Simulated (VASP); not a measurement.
# VSe (F-43m) in VASP: single point with PBE

Aim: the single point of VSe with PBE.

Everything below comes from runs of VASP 6.6.1. Logs are shortened: lines on timing, memory, paths and dates and some standing lists are left out, and cuts for length are marked.

**1. The cell of the first run**

The structure is cubic, space group F-43m (No. 216). Conventional cell: a = 5.699 Å, b = 5.699 Å, c = 5.699 Å, α = 90.00°, β = 90.00°, γ = 90.00°. V (site symmetry -43m) is surrounded by 4 Se at 2.47 Å. Around Se (site symmetry -43m) lie 4 V at 2.47 Å.

The cell was built by a generator and needn't be a form met in nature.

**2. Single point, PBE, collinear spin, typed start (ordered vacancies on the cation sites of antifluorite (F-43m, No. 216))**

File INCAR:

```
PREC = Accurate ; ENCUT = 520
EDIFF = 1E-6 ; ISMEAR = 0
SIGMA = 0.1 ; LREAL = False
LASPH = True ; NELM = 150
ALGO = Normal ; ISIF = 2
LWAVE = False ; LCHARG = False
ISPIN = 2 ; MAGMOM = 2.19 0
LORBIT = 11 ; LMAXMIX = 4
GGA = PE ; NBANDS = 20
```

File KPOINTS:

```
Automatic mesh
0
Gamma
  16 16 16
```

File POSCAR:

```
VSe
1.0
    0.0000000000      2.8493338415      2.8493338415
    2.8493338415      0.0000000000      2.8493338415
    2.8493338415      2.8493338415      0.0000000000
V Se
1 1
Direct
    0.2500000000      0.2500000000      0.2500000000
    0.0000000000      0.0000000000      0.0000000000
```

Potentials or basis: VASP PAW PBE potentials, release 64 (V_sv, Se).

The run is started by

```bash
$ cat potpaw_PBE.64/V_sv/POTCAR potpaw_PBE.64/Se/POTCAR > POTCAR
$ mpirun -np 1 vasp_std > vasp.out
```

OUTCAR:

```text
PREC = Accurate
   ENCUT = 520
   EDIFF = 1E-6
   ISMEAR = 0
   LREAL = False
   LASPH = True
   NELM = 150
   ISIF = 2
   ISPIN = 2
   LORBIT = 11
   GGA = PE

 ion  position               nearest neighbor table
   1  0.250  0.250  0.250-   2 2.47   2 2.47   2 2.47   2 2.47
   2  0.000  0.000  0.000-   1 2.47   1 2.47   1 2.47   1 2.47

  LATTYP: Found a face centered cubic cell.
 ALAT       =     5.6986676830

  Lattice vectors:

 A1 = (   0.0000000000,   2.8493338415,   2.8493338415)
 A2 = (   2.8493338415,   0.0000000000,   2.8493338415)
 A3 = (   2.8493338415,   2.8493338415,   0.0000000000)

Analysis of symmetry for initial positions (statically):
=====================================================================
 Subroutine PRICEL returns:
 Original cell was already a primitive cell.

 Routine SETGRP: Setting up the symmetry group for a
 face centered cubic supercell.

 Subroutine GETGRP returns: Found 24 space group operations
 (whereof 24 operations were pure point group operations)
 out of a pool of 48 trial point group operations.

The static configuration has the point symmetry T_d .

Analysis of symmetry for dynamics (positions and initial velocities):
=====================================================================
 Subroutine PRICEL returns:
 Original cell was already a primitive cell.

 Routine SETGRP: Setting up the symmetry group for a
 face centered cubic supercell.

 Subroutine GETGRP returns: Found 24 space group operations
 (whereof 24 operations were pure point group operations)
 out of a pool of 48 trial point group operations.

The dynamic configuration has the point symmetry T_d .

Analysis of structural, dynamic, and magnetic symmetry:
=====================================================================
 Subroutine PRICEL returns:
 Original cell was already a primitive cell.

 Routine SETGRP: Setting up the symmetry group for a
 face centered cubic supercell.

 Subroutine GETGRP returns: Found 24 space group operations
 (whereof 24 operations were pure point group operations)
 out of a pool of 48 trial point group operations.

The overall configuration has the point symmetry T_d .

 Subroutine INISYM returns: Found 24 space group operations
 (whereof 24 operations are pure point group operations),
 and found     1 'primitive' translations

----------------------------------------------------------------------------------------

                                     Primitive cell

  volume of cell :      46.2658

  direct lattice vectors                    reciprocal lattice vectors
     0.000000000  2.849333842  2.849333842    -0.175479613  0.175479613  0.175479613
     2.849333842  0.000000000  2.849333842     0.175479613 -0.175479613  0.175479613
     2.849333842  2.849333842  0.000000000     0.175479613  0.175479613 -0.175479613

  length of vectors
     4.029566562  4.029566562  4.029566562     0.303939606  0.303939606  0.303939606

  position of ions in fractional coordinates (direct lattice)
     0.250000000  0.250000000  0.250000000
     0.000000000  0.000000000  0.000000000

  ion indices of the primitive-cell ions
   primitive index   ion index
                 1           1
                 2           2

----------------------------------------------------------------------------------------

 KPOINTS: Automatic mesh

Automatic generation of k-mesh.
 Grid dimensions read from file:
 generate k-points for:   16   16   16

 Generating k-lattice:

  Cartesian coordinates                     Fractional coordinates (reciprocal lattice)
    -0.010967476  0.010967476  0.010967476     0.062500000  0.000000000  0.000000000
     0.010967476 -0.010967476  0.010967476     0.000000000  0.062500000  0.000000000
     0.010967476  0.010967476 -0.010967476     0.000000000  0.000000000  0.062500000

  Length of vectors
     0.018996225  0.018996225  0.018996225

  Shift w.r.t. Gamma in fractional coordinates (k-lattice)
     0.000000000  0.000000000  0.000000000

 Subroutine IBZKPT returns following result:
 ===========================================

 Found    145 irreducible k-points:

 Following reciprocal coordinates:
            Coordinates               Weight
  0.000000  0.000000  0.000000      1.000000
  0.062500  0.000000  0.000000      8.000000
  0.125000  0.000000  0.000000      8.000000
  0.187500  0.000000  0.000000      8.000000
  0.250000  0.000000  0.000000      8.000000
  0.312500  0.000000  0.000000      8.000000
[... 16 lines left out ...]
 -0.125000  0.062500  0.000000     24.000000
 -0.062500  0.062500  0.000000     12.000000
 [... further k-points ...]
   k-points           NKPTS =    145   k-points in BZ     NKDIM =    145   number of bands    NBANDS=     20
   number of dos      NEDOS =    301   number of ions     NIONS =      2
   total plane-waves  NPLWV =  27000
   dimension x,y,z NGX =    30 NGY =   30 NGZ =   30
   dimension x,y,z NGXF=    60 NGYF=   60 NGZF=   60
   ions per type =               1   1
   NGX,Y,Z   is equivalent  to a cutoff of  12.38, 12.38, 12.38 a.u.
   NGXF,Y,Z  is equivalent  to a cutoff of  24.75, 24.75, 24.75 a.u.
 SYSTEM =  unknown system
   PREC   = accura    normal or accurate (medium, high low for compatibility)
   ISTART =      0    job   : 0-new  1-cont  2-samecut
   ICHARG =      2    charge: 1-file 2-atom 10-const
   ISPIN  =      2    spin polarized calculation?
   LNONCOLLINEAR =      F non collinear calculations
   LSORBIT =      F    spin-orbit coupling
   LASPH  =      T    aspherical Exc in radial PAW
   ENCUT  =  520.0 eV  38.22 Ry    6.18 a.u.   7.49  7.49  7.49*2*pi/ulx,y,z
   NELM   =    150;   NELMIN=  2; NELMDL= -5     # of ELM steps
   EDIFF  = 0.1E-05   stopping-criterion for ELM
   LREAL  =      F    real-space projection
   EDIFFG = 0.1E-04   stopping-criterion for IOM
   NSW    =      0    number of steps for IOM
   IBRION =     -1    ionic relax: 0-MD 1-quasi-New 2-CG
   NFREE  =      0    steps in history (QN), initial steepest desc. (CG)
   ISIF   =      2    stress and relaxation
   ISYM   =      2    0-nonsym 1-usesym 2-fastsym
   POTIM  = 0.5000    time-step for ionic-motion
   TEBEG  =    0.0;   TEEND  =   0.0 temperature during run
   PSTRESS=    0.0 pullay stress
   NELECT =      19.0000    total number of electrons
   NUPDOWN=      -1.0000    fix difference up-down
   EMIN   =  10.00;   EMAX   =-10.00  energy-range for DOS
   EFERMI =   0.00;   METHOD = LEGACY
   ISMEAR =     0;   SIGMA  =   0.10  broadening in eV -4-tet -1-fermi 0-gaus
   EFERMI_NEDOS =   21; number of points for ismear=-14 and -15
   IALGO  =     38    algorithm
   IMIX   =      4    mixing-type and parameters
     AMIX     =   0.40;   BMIX     =  1.00
     AMIX_MAG =   1.60;   BMIX_MAG =  1.00
  volume/ion in A,a.u.               =      23.13       156.11
  Fermi-wavevector in a.u.,A,eV,Ry     =   1.216856  2.299525 20.146687  1.480740
  Thomas-Fermi vector in A             =   2.352196
   LORBIT       =     11    0 simple, 1 ext, 2 COOP (PROOUT), +10 PAW based schemes
   GGA     = PE    functional components
   LHFCALC =     F    Hartree Fock is set to
   AEXX    =    0.0000 exact exchange contribution
   IVDW    =     0    specifies the selected vdW correction
   LEPSILON=     F    determine dielectric tensor
   LRPA    =     F    only Hartree local field effects (RPA)
 spin polarized calculation
 Gauss-broadening in eV      SIGMA  =   0.10
  energy-cutoff  :      520.00
  volume of cell :       46.27
 maximum number of plane-waves:      1283
 NGX is ok and might be reduce to    30
   NGX = 15   NGY = 15   NGZ = 15

 number of electron      19.0000005 magnetization       2.5062566

 Free energy of the ion-electron system (eV)
  ---------------------------------------------------
  ext. energy  EPLUGINS =         0.00000000
  ---------------------------------------------------
  free energy    TOTEN  =       -13.08835708 eV

  energy without entropy =      -13.08217637  energy(sigma->0) =      -13.08526672

 E-fermi :   5.0912     XC(G=0):  -9.5914

 val. band max:        5.0896758953   @ k =   0.5000   0.5000   0.0000
 cond. band min:       5.0975669884   @ k =   0.5000   0.3750   0.1250
 fundamental gap:      0.0078910931
 Fermi energy:         5.0911772046

 spin component 1

 k-point     1 :       0.0000    0.0000    0.0000
  band No.  band energies     occupation
      1     -60.2024      1.00000
      2     -34.0912      1.00000
      3     -34.0912      1.00000
      4     -34.0912      1.00000
      5      -9.4316      1.00000
      6       0.9414      1.00000
[... 12 lines left out ...]
     19      16.5281      0.00000
     20      16.6616      0.00000
[... 507 lines left out ...]
 k-point    24 :      -0.0625    0.0625    0.0000
  band No.  band energies     occupation
      1     -60.2023      1.00000
      2     -34.0927      1.00000
      3     -34.0916      1.00000
      4     -34.0913      1.00000
      5      -9.3722      1.00000
      6       0.7336      1.00000
[... 12 lines left out ...]
     19      15.6961      0.00000
     20      16.8664      0.00000

 [... further k-points ...]

 spin component 2

 k-point     1 :       0.0000    0.0000    0.0000
  band No.  band energies     occupation
      1     -58.0351      1.00000
      2     -31.9400      1.00000
      3     -31.9400      1.00000
      4     -31.9400      1.00000
      5      -9.3990      1.00000
      6       1.4083      1.00000
[... 12 lines left out ...]
     19      17.1892      0.00000
     20      17.1892      0.00000
[... 507 lines left out ...]
 k-point    24 :      -0.0625    0.0625    0.0000
  band No.  band energies     occupation
      1     -58.0350      1.00000
      2     -31.9418      1.00000
      3     -31.9405      1.00000
      4     -31.9402      1.00000
      5      -9.3434      1.00000
      6       1.1787      1.00000
[... 12 lines left out ...]
     19      16.2657      0.00000
     20      17.3332      0.00000

 [... further k-points ...]

------------------------ aborting loop because EDIFF is reached ----------------------------------------

  FORCE on cell =-STRESS in cart. coord.  units (eV):
  Direction    XX          YY          ZZ          XY          YZ          ZX
  --------------------------------------------------------------------------------------
  -------------------------------------------------------------------------------------
  Total        0.0533243      0.0533243      0.0533243      0.0000000     -0.0000000      0.0000000
  in kB        1.8466123      1.8466123      1.8466123      0.0000000     -0.0000000      0.0000000
  external PRESSURE =       1.8466123 kB  Pullay stress =       0.0000000 kB

 VOLUME and BASIS-vectors are now :
 -----------------------------------------------------------------------------
  energy-cutoff  :      520.00
  volume of cell :       46.27
      direct lattice vectors                 reciprocal lattice vectors
     0.000000000  2.849333842  2.849333842    -0.175479613  0.175479613  0.175479613
     2.849333842  0.000000000  2.849333842     0.175479613 -0.175479613  0.175479613
     2.849333842  2.849333842  0.000000000     0.175479613  0.175479613 -0.175479613

 POSITION                                       TOTAL-FORCE (eV/Angst)
 -----------------------------------------------------------------------------------
      1.42467      1.42467      1.42467        -0.000000     -0.000000     -0.000000
      0.00000      0.00000      0.00000         0.000000      0.000000      0.000000
 -----------------------------------------------------------------------------------
    total drift:                               -0.000000     -0.000000     -0.000001

  FREE ENERGIE OF THE ION-ELECTRON SYSTEM (eV)
  ---------------------------------------------------
  free  energy   TOTEN  =       -13.0883570776 eV

  energy  without entropy=      -13.0821763719  energy(sigma->0) =      -13.08526672

 total charge

# of ion       s       p       d       tot
------------------------------------------
    1        2.217   6.124   3.104  11.445
    2        1.431   2.465   0.060   3.956
--------------------------------------------------
tot          3.648   8.589   3.164  15.401

 magnetization (x)

# of ion       s       p       d       tot
------------------------------------------
    1        0.040   0.018   2.176   2.234
    2       -0.011  -0.109   0.038  -0.082
--------------------------------------------------
tot          0.028  -0.090   2.214   2.152
```

Wall time 2 min (1 thread of AMD EPYC 9R45 (Zen 5), shared host); peak memory 0.31 GiB.

What came out:

```
Free energy                                           : -13.0884 eV
Pressure                                              : 0.2 GPa
Band gap on the k mesh                                : none (metal or under the smearing width)
Net moment                                            : 2.51 μB per cell
Site moments                                          : V +2.23; Se -0.08 μB
Valence electrons inside the program's atomic spheres : V 11.45; Se 3.96
```

Levels at points of the mesh, in eV from the Fermi level:
Spin up:
| k point | band 9 | band 10 | band 11 | band 12 | band 13 | band 14 |
| --- | --- | --- | --- | --- | --- | --- |
| (0.00, 0.00, 0.00) | -1.12 | -1.12 | 1.02 | 2.54 | 2.54 | 2.54 |
| (0.50, 0.00, 0.00) | -0.90 | -0.90 | -0.49 | 1.13 | 1.13 | 3.30 |
| (0.50, 0.50, 0.00) | -1.47 | -0.77 | -0.74 | 0.00 | 0.00 | 3.70 |
Spin down:
```csv
k point,band 5,band 6,band 7,band 8,band 9,band 10,band 11,band 12
"(0.00, 0.00, 0.00)",-14.49,-3.68,-3.68,-3.68,1.26,1.26,1.58,3.66
"(0.50, 0.00, 0.00)",-13.88,-5.47,-3.53,-3.53,0.98,1.38,1.38,2.38
"(0.50, 0.50, 0.00)",-13.69,-5.41,-3.56,-3.56,-0.37,1.27,1.49,1.49
```
